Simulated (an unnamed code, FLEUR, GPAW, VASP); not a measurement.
**Code comparison for CrB (I4_1/amd, 8 atoms in the cell)**

Self-consistent single point, at a second geometry (lattice scaled by 0.98). First geometry:

```xyz
8
Lattice="-1.4502 1.4502 7.8015 1.4502 -1.4502 7.8015 1.4502 1.4502 -7.8015" Properties=species:S:1:pos:R:3 pbc="T T T"
Cr     0.0000     0.0000     3.0827
Cr     0.0000     1.4502     6.9835
Cr     0.0000     1.4502     0.8181
Cr     0.0000     0.0000    12.5203
B      0.0000     0.0000     5.3405
B      1.4502     0.0000     1.4397
B      1.4502     0.0000     6.3618
B      0.0000     0.0000    10.2626
```

Shared settings, as the unnamed code writes them: kpoints.mp_grid.grid = 7 7 7; scf.occupations.method = gaussian; scf.occupations.width = 0.05 eV. Potentials and cutoffs stand in the table.

```tsv
code	model	ΔF from the first geometry (meV/atom)	largest force (eV/Å)	cutoff
unnamed code	PBEsol, PAW files made with PBE	21.6	0.185	default
VASP	PBEsol, VASP's PBE PAW potentials (set 64)	21.8	0.209	400 eV
GPAW	PBEsol, GPAW PAW datasets PBEsol (made by gpaw-setup)	30.4	0.317	900 eV
FLEUR	PBEsol, all-electron FLAPW (FLEUR), scalar-relativistic valence	–	0.165	Kmax 3.9 1/bohr
```

For VASP (by 1.0 GPa) the energy change implies a higher mean pressure, against the two pressures, than for the other programs: a sign of finite-basis (Pulay) stress.

Size of the force on each atom (eV/Å): Sizes of forces hide their directions.

```json
[
 {"code": "unnamed code", "Cr1": "0.185", "Cr2": "0.185", "Cr3": "0.185", "Cr4": "0.185", "B5": "0.130", "B6": "0.130", "B7": "0.130", "B8": "0.130"},
 {"code": "VASP", "Cr1": "0.209", "Cr2": "0.209", "Cr3": "0.209", "Cr4": "0.209", "B5": "0.148", "B6": "0.148", "B7": "0.148", "B8": "0.148"},
 {"code": "GPAW", "Cr1": "0.317", "Cr2": "0.317", "Cr3": "0.317", "Cr4": "0.317", "B5": "0.088", "B6": "0.088", "B7": "0.088", "B8": "0.088"},
 {"code": "FLEUR", "Cr1": "0.165", "Cr2": "0.165", "Cr3": "0.165", "Cr4": "0.165", "B5": "0.147", "B6": "0.147", "B7": "0.147", "B8": "0.147"}
]
```

A dash marks a value that a program does not give, or that is left out as unsure.

On the unnamed code's run: spin polarisation is off.

The spread over the programs that give each value: ΔF from the first geometry within 8.8 meV/atom; largest force within 0.152 eV/Å.

FLEUR treats all electrons, but the usual bases taken here (sphere radii, linearisation, local orbitals, empty states) were not tested for convergence, so the values are no reference for the others. In the force vectors, GPAW (by 0.108) lies more than 0.08 eV/Å from the median of the plane-wave programs. Its Cr dataset keeps the 3p shell in the frozen core (36 electrons in the cell), while the unnamed code (68) and VASP (60) treat it as valence: a likely cause of its larger force and ΔF, so these don't speak for GPAW with a semicore dataset.

The starting cell comes from a database of computed structures (which also holds hypothetical and non-ambient phases and stackings), without a prior relaxation at this level. For this run, on top of that: lattice scaled by 0.98.

Left out of this page: SIESTA (unsound by tests on forces, stress, charge or solver warnings).

Keys are those of the unnamed code.
